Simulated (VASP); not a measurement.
These are PBE GGA with D4 dispersion, VASP's PBE PAW potentials (set 64) (plane waves; VASP) values and carry that method's errors.

A VASP calculation is set up with these files.

### INCAR
```
SYSTEM = Be2C
PREC = Accurate
ENCUT = 520
EDIFF = 1E-7
NELM = 100
ALGO = Normal
LREAL = .FALSE.
LASPH = .TRUE.
ISMEAR = 0
SIGMA = 0.05
GGA = PE
IVDW = 13
LWAVE = .FALSE.
LCHARG = .FALSE.
ISIF = 2
```

**POSCAR**
```
Be2C
1
    0.0000000000     2.1533614516     2.1533614516
    2.1533614516     0.0000000000     2.1533614516
    2.1533614516     2.1533614516     0.0000000000
Be C
2 1
Direct
  0.2500000000   0.2500000000   0.2500000000
  0.7500000000   0.7500000000   0.7500000000
  0.0000000000   1.0000000000   0.0000000000
```

File KPOINTS:
```
kpoints
0
Gamma
 9 9 9
```

POTCAR, in this order: Be C (PBE.64 set). Program: vasp_std.

The run wrote:

**OSZICAR**
```
       N       E                     dE             d eps       ncg     rms          rms(c)
DAV:   1     0.310821742425E+01    0.31082E+01   -0.42007E+03   568   0.919E+02
DAV:   2    -0.182184605741E+02   -0.21327E+02   -0.19913E+02   832   0.122E+02
DAV:   3    -0.185737183137E+02   -0.35526E+00   -0.34767E+00   672   0.164E+01
DAV:   4    -0.185755761162E+02   -0.18578E-02   -0.18578E-02   840   0.131E+00
DAV:   5    -0.185755806307E+02   -0.45145E-05   -0.45145E-05   720   0.332E-02    0.540E+00
DAV:   6    -0.175202160903E+02    0.10554E+01   -0.41293E+00   568   0.115E+01    0.218E+00
DAV:   7    -0.174612137063E+02    0.59002E-01   -0.16591E-01   808   0.336E+00    0.127E+00
DAV:   8    -0.174517797967E+02    0.94339E-02   -0.10161E-02   576   0.151E+00    0.144E-01
DAV:   9    -0.174518216655E+02   -0.41869E-04   -0.57574E-05   920   0.741E-02    0.111E-01
DAV:  10    -0.174518631777E+02   -0.41512E-04   -0.12621E-04   616   0.998E-02    0.114E-02
DAV:  11    -0.174518597651E+02    0.34126E-05   -0.32686E-05   632   0.326E-02    0.263E-03
DAV:  12    -0.174518596486E+02    0.11652E-06   -0.10056E-06   656   0.940E-03    0.128E-03
DAV:  13    -0.174518596541E+02   -0.55213E-08   -0.70212E-08   416   0.220E-03
   1 F= -.17944252E+02 E0= -.17944252E+02  d E =-.134364E-11
```

**OUTCAR**
```
------------------------ aborting loop because EDIFF is reached ----------------------------------------
  Edisp (eV):   -0.49239
  FORCE on cell =-STRESS in cart. coord.  units (eV):
  Direction    XX          YY          ZZ          XY          YZ          ZX
  --------------------------------------------------------------------------------------
  Total      -0.03780    -0.03780    -0.03780    -0.00000     0.00000     0.00000
  in kB      -3.03245    -3.03245    -3.03245    -0.00000     0.00000     0.00000
  external pressure =       -3.03 kB  Pullay stress =        0.00 kB
  volume of cell :       19.97
      direct lattice vectors                 reciprocal lattice vectors
     0.000000000  2.153361452  2.153361452    -0.232195110  0.232195110  0.232195110
     2.153361452  0.000000000  2.153361452     0.232195110 -0.232195110  0.232195110
     2.153361452  2.153361452  0.000000000     0.232195110  0.232195110 -0.232195110
  FREE ENERGIE OF THE ION-ELECTRON SYSTEM (eV)
  ---------------------------------------------------
  free  energy   TOTEN  =       -17.9442523477 eV

  energy  without entropy=      -17.9442523477  energy(sigma->0) =      -17.94425235
```
(Selected blocks of OUTCAR.)

The compound is Be2C in the antifluorite structure. It was relaxed first.
